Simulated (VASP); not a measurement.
These are PBEsol GGA, VASP's PBE PAW potentials (set 64) (plane waves; VASP) values and carry that method's errors.

Input for VASP

### INCAR
```
! general
SYSTEM  = Fe
PREC    = Accurate
ENCUT   = 400
LREAL   = .FALSE.
LASPH   = .TRUE.

! electronic loop
EDIFF   = 1E-7
NELM    = 100
ALGO    = Normal
LMAXMIX = 4

! smearing
ISMEAR  = -5

! functional
GGA     = PS

! ions
ISIF    = 2

! output
LWAVE   = .FALSE.
LCHARG  = .TRUE.
LORBIT  = 11
NEDOS   = 601
```

File POSCAR:
```
Fe
1
   -0.0000000000     1.7002579776     1.7002579776
    1.7002579776    -0.0000000000     1.7002579776
    1.7002579776     1.7002579776    -0.0000000000
Fe
1
Direct
  0.0000000000   0.0000000000   0.0000000000
```

File KPOINTS:
```
Automatic mesh
0
Gamma
21 21 21
0 0 0
```

POTCAR, in this order: Fe (PBE.64 set). Program: vasp_std.

The resulting files:

File OUTCAR:
```
 ion  position               nearest neighbor table
   1  0.000  0.000  0.000-
  LATTYP: Found a face centered cubic cell.
 ALAT       =     3.4005159552
 Subroutine PRICEL returns:
 Original cell was already a primitive cell.
 Subroutine GETGRP returns: Found 48 space group operations
The static configuration has the point symmetry O_h .
The dynamic configuration has the point symmetry O_h .
 Subroutine INISYM returns: Found 48 space group operations
 Subroutine IBZKPT returns following result:
 Found    286 irreducible k-points:

 Following reciprocal coordinates:
            Coordinates               Weight
  0.000000  0.000000  0.000000      1.000000
  0.047619  0.000000  0.000000      8.000000
  0.095238  0.000000  0.000000      8.000000
  0.142857  0.000000  0.000000      8.000000
  0.190476  0.000000  0.000000      8.000000
  0.238095  0.000000  0.000000      8.000000
  0.285714  0.000000  0.000000      8.000000
  0.333333  0.000000  0.000000      8.000000
  0.380952  0.000000  0.000000      8.000000
  0.428571  0.000000  0.000000      8.000000
...
```

**OSZICAR**
```
       N       E                     dE             d eps       ncg     rms          rms(c)
DAV:   1     0.743630462271E+01    0.74363E+01   -0.37778E+03  4784   0.109E+03
DAV:   2    -0.104679349509E+02   -0.17904E+02   -0.17531E+02  4720   0.119E+02
DAV:   3    -0.105652320911E+02   -0.97297E-01   -0.97266E-01  6160   0.121E+01
DAV:   4    -0.105656173347E+02   -0.38524E-03   -0.38473E-03  5328   0.565E-01
DAV:   5    -0.105656200007E+02   -0.26660E-05   -0.26591E-05  6368   0.331E-02    0.135E+01
DAV:   6    -0.897172395993E+01    0.15939E+01   -0.15472E+01  4664   0.717E+01    0.166E+00
DAV:   7    -0.887461912257E+01    0.97105E-01   -0.61123E-01  4608   0.141E+01    0.797E-01
DAV:   8    -0.885911451161E+01    0.15505E-01   -0.75558E-03  6760   0.891E-01    0.377E-01
DAV:   9    -0.885307645693E+01    0.60381E-02   -0.38388E-03  6216   0.511E-01    0.490E-02
DAV:  10    -0.885308006897E+01   -0.36120E-05   -0.29627E-05  5776   0.888E-02    0.146E-02
DAV:  11    -0.885308357013E+01   -0.35012E-05   -0.52891E-06  6664   0.216E-02    0.826E-04
DAV:  12    -0.885308350423E+01    0.65896E-07   -0.12081E-08  2576   0.141E-03
   1 F= -.88530835E+01 E0= -.88530835E+01  d E =0.000000E+00
```

### OUTCAR
```
------------------------ aborting loop because EDIFF is reached ----------------------------------------
  FORCE on cell =-STRESS in cart. coord.  units (eV):
  Direction    XX          YY          ZZ          XY          YZ          ZX
  --------------------------------------------------------------------------------------
  Total        0.0047456      0.0047456      0.0047456      0.0000000     -0.0000000      0.0000000
  in kB        0.7734438      0.7734438      0.7734438      0.0000000     -0.0000000      0.0000000
  external PRESSURE =       0.7734438 kB  Pullay stress =       0.0000000 kB
  volume of cell :        9.83
      direct lattice vectors                 reciprocal lattice vectors
     0.000000000  1.700257978  1.700257978    -0.294073021  0.294073021  0.294073021
     1.700257978  0.000000000  1.700257978     0.294073021 -0.294073021  0.294073021
     1.700257978  1.700257978  0.000000000     0.294073021  0.294073021 -0.294073021
 POSITION                                       TOTAL-FORCE (eV/Angst)
 -----------------------------------------------------------------------------------
      0.00000      0.00000      0.00000         0.000000      0.000000      0.000000
 -----------------------------------------------------------------------------------
    total drift:                                0.000000      0.000000      0.000000
  FREE ENERGIE OF THE ION-ELECTRON SYSTEM (eV)
  ---------------------------------------------------
  free  energy   TOTEN  =        -8.8530835042 eV

  energy  without entropy=       -8.8530835042  energy(sigma->0) =       -8.85308350

 total charge

# of ion       s       p       d       tot
------------------------------------------
    1        0.560   0.679   6.370   7.608
```
(Selected blocks of OUTCAR.)

For a metal the tetrahedron method with Blöchl corrections gives inexact stress and forces.

The structure comes from a measured Fe entry (Fm-3m) of the Crystallography Open Database, whose conditions weren't checked. It was relaxed first, which changed the volume by -17 %. The run is not spin-polarised, so no magnetic state was tried.
